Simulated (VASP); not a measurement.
# AlW3 (I4/mmm) in VASP: single point with PBE0

Aim: the single point of AlW3 with PBE0.

Everything below comes from runs of VASP 6.6.1. Logs are shortened: lines on timing, memory, paths and dates and some standing lists are left out, and cuts for length are marked.

**1. The crystal as given**

The structure is tetragonal, space group I4/mmm (No. 139). The conventional cell has a = 4.418 Å, b = 4.418 Å, c = 8.561 Å, α = 90.00°, β = 90.00°, γ = 90.00°. Al (site symmetry 4/mmm) has 12 W at 3.08 to 3.12 Å as nearest neighbours. W (site symmetry 4/mmm) is surrounded by 8 W at 3.08 Å and 4 Al at 3.12 Å. Around W (site symmetry -4m2) lie 4 Al at 3.08 Å and 8 W at 3.08 to 3.12 Å.

The cell was built by a generator and needn't be a form met in nature.

**2. Single point, PBE0**

File POSCAR:

```
AlW3
1.0
    0.0000000000      4.4182770000      0.0000000000
    4.4182770000      0.0000000000      0.0000000000
    2.2091390000      2.2091390000     -4.2806750000
Al W
1 3
Direct
    0.0000000000      0.0000000000      0.0000000000
    0.5000000000      0.5000000000      0.0000000000
    0.2500000000      0.7500000000      0.5000000000
    0.7500000000      0.2500000000      0.5000000000
```

File INCAR.step1:

```
  PREC = Accurate
  ENCUT = 520
  EDIFF = 1E-5
  ISMEAR = -1
  SIGMA = 0.0397
  LREAL = False
  LASPH = True
  NELM = 60
  ALGO = Normal
  ISIF = 2
  LWAVE = True
  LCHARG = False
  NBANDS = 30
  GGA = PE
```

File INCAR.step2:

```
  PREC = Accurate
  ENCUT = 520
  EDIFF = 1E-6
  ISMEAR = -1
  SIGMA = 0.0397
  LREAL = False
  LASPH = True
  NELM = 60
  ALGO = Normal
  ISIF = 2
  LWAVE = False
  LCHARG = False
  GGA = PE
  LHFCALC = True
  AEXX = 0.25
  PRECFOCK = Normal
  HFRCUT = -1
  NBANDS = 30
  ISTART = 1
```

File KPOINTS:

```
Automatic mesh
0
Gamma
  3 3 3
```

Potentials or basis: VASP PAW PBE potentials, release 64 (Al, W_sv).

Run with:

```sh
cat potpaw_PBE.64/Al/POTCAR potpaw_PBE.64/W_sv/POTCAR > POTCAR
cp INCAR.step1 INCAR
mpirun -np 1 vasp_std > vasp.out
cp INCAR.step2 INCAR
mpirun -np 1 vasp_std > vasp.out
```

OUTCAR:

```text
PREC = Accurate
   ENCUT = 520
   EDIFF = 1E-6
   ISMEAR = -1
   LREAL = False
   LASPH = True
   NELM = 60
   ISIF = 2
   GGA = PE
   LHFCALC = True
   AEXX = 0.25
   PRECFOCK = Normal
   ISTART = 1

 ion  position               nearest neighbor table
   1  0.000  0.000  0.000-   4 3.08   3 3.08   4 3.08   3 3.08   3 3.08   4 3.08   3 3.08   4 3.08
                             2 3.12   2 3.12   2 3.12   2 3.12
   2  0.500  0.500  0.000-   3 3.08   4 3.08   3 3.08   4 3.08   3 3.08   4 3.08   3 3.08   4 3.08
                             1 3.12   1 3.12   1 3.12   1 3.12
   3  0.250  0.750  0.500-   1 3.08   2 3.08   1 3.08   2 3.08   1 3.08   2 3.08   1 3.08   2 3.08
                             4 3.12   4 3.12   4 3.12   4 3.12
   4  0.750  0.250  0.500-   2 3.08   1 3.08   2 3.08   1 3.08   1 3.08   2 3.08   1 3.08   2 3.08
                             3 3.12   3 3.12   3 3.12   3 3.12

  LATTYP: Found a body centered tetragonal cell.
 ALAT       =     4.4182770000
 C/A-ratio  =     1.9377123707

  Lattice vectors:

 A1 = (  -2.2091390000,   2.2091380000,   4.2806750000)
 A2 = (   2.2091380000,  -2.2091390000,   4.2806750000)
 A3 = (   2.2091390000,   2.2091390000,  -4.2806750000)

Analysis of symmetry for initial positions (statically):
=====================================================================
 Subroutine PRICEL returns:
 Original cell was already a primitive cell.

 Routine SETGRP: Setting up the symmetry group for a
 body centered tetragonal supercell.

 Subroutine GETGRP returns: Found 16 space group operations
 (whereof 16 operations were pure point group operations)
 out of a pool of 16 trial point group operations.

The static configuration has the point symmetry D_4h.

Analysis of symmetry for dynamics (positions and initial velocities):
=====================================================================
 Subroutine PRICEL returns:
 Original cell was already a primitive cell.

 Routine SETGRP: Setting up the symmetry group for a
 body centered tetragonal supercell.

 Subroutine GETGRP returns: Found 16 space group operations
 (whereof 16 operations were pure point group operations)
 out of a pool of 16 trial point group operations.

The dynamic configuration has the point symmetry D_4h.

 Subroutine INISYM returns: Found 16 space group operations
 (whereof 16 operations are pure point group operations),
 and found     1 'primitive' translations

----------------------------------------------------------------------------------------

                                     Primitive cell

  volume of cell :      83.5638

  direct lattice vectors                    reciprocal lattice vectors
     0.000000000  4.418277000  0.000000000     0.000000000  0.226332573  0.116804035
     4.418277000  0.000000000  0.000000000     0.226332573  0.000000000  0.116804035
     2.209139000  2.209139000 -4.280675000     0.000000000  0.000000000 -0.233608017

  length of vectors
     4.418277000  4.418277000  5.299506458     0.254695143  0.254695143  0.233608017

  position of ions in fractional coordinates (direct lattice)
     0.000000000  0.000000000  0.000000000
     0.500000000  0.500000000  0.000000000
     0.250000000  0.750000000  0.500000000
     0.750000000  0.250000000  0.500000000

  ion indices of the primitive-cell ions
   primitive index   ion index
                 1           1
                 2           2
                 3           3
                 4           4

----------------------------------------------------------------------------------------

 KPOINTS: Automatic mesh

Automatic generation of k-mesh.
 Grid dimensions read from file:
 generate k-points for:    3    3    3

 Generating k-lattice:

  Cartesian coordinates                     Fractional coordinates (reciprocal lattice)
     0.000000000  0.075444191  0.038934678     0.333333333  0.000000000 -0.000000000
     0.075444191  0.000000000  0.038934678     0.000000000  0.333333333 -0.000000000
     0.000000000  0.000000000 -0.077869339     0.000000000  0.000000000  0.333333333

  Length of vectors
     0.084898381  0.084898381  0.077869339

  Shift w.r.t. Gamma in fractional coordinates (k-lattice)
     0.000000000  0.000000000  0.000000000

 Subroutine IBZKPT returns following result:
 ===========================================

 Found      6 irreducible k-points:

 Following reciprocal coordinates:
            Coordinates               Weight
  0.000000  0.000000  0.000000      1.000000
  0.333333  0.000000  0.000000      8.000000
  0.333333  0.333333  0.000000      8.000000
 -0.333333  0.333333  0.000000      4.000000
  0.000000  0.000000  0.333333      2.000000
 -0.333333  0.000000  0.333333      4.000000
   k-points           NKPTS =      6   k-points in BZ     NKDIM =     27   number of bands    NBANDS=     30
   number of dos      NEDOS =    301   number of ions     NIONS =      4
   total plane-waves  NPLWV =  51840
   dimension x,y,z NGX =    36 NGY =   36 NGZ =   40
   dimension x,y,z NGXF=    72 NGYF=   72 NGZF=   80
   ions per type =               1   3
   NGX,Y,Z   is equivalent  to a cutoff of  13.55, 13.55, 12.55 a.u.
   NGXF,Y,Z  is equivalent  to a cutoff of  27.09, 27.09, 25.10 a.u.
 SYSTEM =  unknown system
   PREC   = accura    normal or accurate (medium, high low for compatibility)
   ISTART =      1    job   : 0-new  1-cont  2-samecut
   ICHARG =      0    charge: 1-file 2-atom 10-const
   ISPIN  =      1    spin polarized calculation?
   LNONCOLLINEAR =      F non collinear calculations
   LSORBIT =      F    spin-orbit coupling
   LASPH  =      T    aspherical Exc in radial PAW
   ENCUT  =  520.0 eV  38.22 Ry    6.18 a.u.   8.22  8.22  9.85*2*pi/ulx,y,z
   NELM   =     60;   NELMIN=  2; NELMDL=  0     # of ELM steps
   EDIFF  = 0.1E-05   stopping-criterion for ELM
   LREAL  =      F    real-space projection
   EDIFFG = 0.1E-04   stopping-criterion for IOM
   NSW    =      0    number of steps for IOM
   IBRION =     -1    ionic relax: 0-MD 1-quasi-New 2-CG
   NFREE  =      0    steps in history (QN), initial steepest desc. (CG)
   ISIF   =      2    stress and relaxation
   ISYM   =      3    0-nonsym 1-usesym 2-fastsym
   POTIM  = 0.5000    time-step for ionic-motion
   TEBEG  =    0.0;   TEEND  =   0.0 temperature during run
   PSTRESS=    0.0 pullay stress
   NELECT =      45.0000    total number of electrons
   NUPDOWN=      -1.0000    fix difference up-down
   EMIN   =  10.00;   EMAX   =-10.00  energy-range for DOS
   EFERMI =   0.00;   METHOD = LEGACY
   ISMEAR =    -1;   SIGMA  =   0.04  broadening in eV -4-tet -1-fermi 0-gaus
   EFERMI_NEDOS =   21; number of points for ismear=-14 and -15
   IALGO  =     38    algorithm
   IMIX   =      1    mixing-type and parameters
     AMIX     =   0.40;   BMIX     =  1.00
     AMIX_MAG =   1.60;   BMIX_MAG =  1.00
  volume/ion in A,a.u.               =      20.89       140.98
  Fermi-wavevector in a.u.,A,eV,Ry     =   1.331904  2.516934 24.136307  1.773969
  Thomas-Fermi vector in A             =   2.460880
   LORBIT       =      0    0 simple, 1 ext, 2 COOP (PROOUT), +10 PAW based schemes
   GGA     = PE    functional components
   LHFCALC =     T    Hartree Fock is set to
   PRECFOCK=normal    Normal, Fast or Accurate (Low or Medium for compatibility)
   ENCUT4O =  -1.0   cutoff for four orbital integrals eV
   NKREDX  =     1    reduce k-point grid by
   NKREDY  =     1    reduce k-point grid by
   NKREDZ  =     1    reduce k-point grid by
   AEXX    =    0.2500 exact exchange contribution
   HFSCREEN=    0.0000 screening length (either q_TF or 0.3 A-1)
   HFSCREENC=   0.0000 screening length for correlation (either q_TF or 0.3 A-1)
   ENCUTFOCK=  -1.0 apply spherical cutoff to Coloumb kernel
   IVDW    =     0    specifies the selected vdW correction
   LEPSILON=     F    determine dielectric tensor
   LRPA    =     F    only Hartree local field effects (RPA)
 non-spin polarized calculation
  energy-cutoff  :      520.00
  volume of cell :       83.56
 maximum number of plane-waves:      2264
 NGX is ok and might be reduce to    36
  NGX = 28; NGY = 28; NGZ = 30

 number of electron      44.9999996 magnetization

 Free energy of the ion-electron system (eV)
  ---------------------------------------------------
  ext. energy  EPLUGINS =         0.00000000
  ---------------------------------------------------
  free energy    TOTEN  =       -48.08811445 eV

  energy without entropy =      -48.08024137  energy(sigma->0) =      -48.08417791

 E-fermi :   7.0080     XC(G=0):  -9.0132

 val. band max:        6.9877253843   @ k =  -0.3333   0.3333   0.0000
 cond. band min:       7.3554432449   @ k =   0.3333   0.3333   0.0000
 fundamental gap:      0.3677178605
 Fermi energy:         7.0080345191

 k-point     1 :       0.0000    0.0000    0.0000
  band No.  band energies     occupation
      1     -72.0746      2.00000
      2     -72.0199      2.00000
      3     -72.0090      2.00000
      4     -34.8203      2.00000
      5     -34.7273      2.00000
      6     -34.7273      2.00000
[... 22 lines left out ...]
     29      11.2258      0.00000
     30      11.4413      0.00000

 k-point     2 :       0.3333    0.0000    0.0000
  band No.  band energies     occupation
      1     -72.0630      2.00000
      2     -72.0229      2.00000
      3     -72.0144      2.00000
      4     -34.7994      2.00000
      5     -34.7677      2.00000
      6     -34.7459      2.00000
[... 22 lines left out ...]
     29      10.4617      0.00000
     30      11.2122      0.00000

 k-point     3 :       0.3333    0.3333    0.0000
  band No.  band energies     occupation
      1     -72.0579      2.00000
      2     -72.0237      2.00000
      3     -72.0176      2.00000
      4     -34.8381      2.00000
      5     -34.8219      2.00000
      6     -34.7478      2.00000
[... 22 lines left out ...]
     29      10.3959      0.00000
     30      10.7914      0.00000

 k-point     4 :      -0.3333    0.3333    0.0000
  band No.  band energies     occupation
      1     -72.0603      2.00000
      2     -72.0192      2.00000
      3     -72.0165      2.00000
      4     -34.8647      2.00000
      5     -34.8195      2.00000
      6     -34.7310      2.00000
[... 22 lines left out ...]
     29      10.7781      0.00000
     30      11.0317      0.00000

 k-point     5 :       0.0000    0.0000    0.3333
  band No.  band energies     occupation
      1     -72.0634      2.00000
      2     -72.0296      2.00000
      3     -72.0090      2.00000
      4     -34.8212      2.00000
      5     -34.8212      2.00000
      6     -34.7238      2.00000
[... 22 lines left out ...]
     29      11.3400      0.00000
     30      11.4108      0.00000

 k-point     6 :      -0.3333    0.0000    0.3333
  band No.  band energies     occupation
      1     -72.0587      2.00000
      2     -72.0277      2.00000
      3     -72.0135      2.00000
      4     -34.8086      2.00000
      5     -34.7905      2.00000
      6     -34.6840      2.00000
[... 22 lines left out ...]
     29      10.5858      0.00000
     30      10.9092      0.00000

------------------------ aborting loop because EDIFF is reached ----------------------------------------

  FORCE on cell =-STRESS in cart. coord.  units (eV):
  Direction    XX          YY          ZZ          XY          YZ          ZX
  --------------------------------------------------------------------------------------
  -------------------------------------------------------------------------------------
  Total      -22.5732728    -22.5732728    -21.2275067     -0.0000000      0.0000025      0.0000025
  in kB     -432.7997245   -432.7997245   -406.9972106     -0.0000000      0.0000475      0.0000475
  external PRESSURE =    -424.1988865 kB  Pullay stress =       0.0000000 kB

 VOLUME and BASIS-vectors are now :
 -----------------------------------------------------------------------------
  energy-cutoff  :      520.00
  volume of cell :       83.56
      direct lattice vectors                 reciprocal lattice vectors
     0.000000000  4.418277000  0.000000000     0.000000000  0.226332573  0.116804035
     4.418277000  0.000000000  0.000000000     0.226332573  0.000000000  0.116804035
     2.209139000  2.209139000 -4.280675000     0.000000000  0.000000000 -0.233608017

 POSITION                                       TOTAL-FORCE (eV/Angst)
 -----------------------------------------------------------------------------------
      0.00000      0.00000      0.00000         0.000000     -0.000000      0.000000
      2.20914      2.20914      0.00000         0.000000     -0.000000      0.000000
      4.41828      2.20914     -2.14034        -0.000000      0.000000     -0.000000
      2.20914      4.41828     -2.14034         0.000000     -0.000000      0.000000
 -----------------------------------------------------------------------------------
    total drift:                               -0.000000     -0.000000     -0.000000

  FREE ENERGIE OF THE ION-ELECTRON SYSTEM (eV)
  ---------------------------------------------------
  free  energy   TOTEN  =       -48.0881144498 eV

  energy  without entropy=      -48.0802413725  energy(sigma->0) =      -48.08417791
```

Wall time 16 min (1 thread of AMD EPYC 9R45 (Zen 5), shared host); peak memory 0.2 GiB.

What came out:

```yaml
Free_energy: -48.0881 eV
Pressure: -42.4 GPa
Band_gap_on_the_k_mesh: none (metal or under the smearing width)
```

Levels at points of the mesh, in eV from the Fermi level:
```csv
k point,band 19,band 20,band 21,band 22,band 23,band 24,band 25,band 26
"(0.00, 0.00, 0.00)",-2.32,-2.12,-2.12,0.99,1.59,1.67,1.78,2.03
```

Caveat: the k mesh is coarse (spacing up to 0.53 Å⁻¹), so the values aren't converged, least of all with exact exchange; the pressure on the cell as given is tens of GPa; the PAW data sets were made with another functional, which shifts forces and pressure a little. The run has no spin-orbit coupling, so splittings on W are missing.
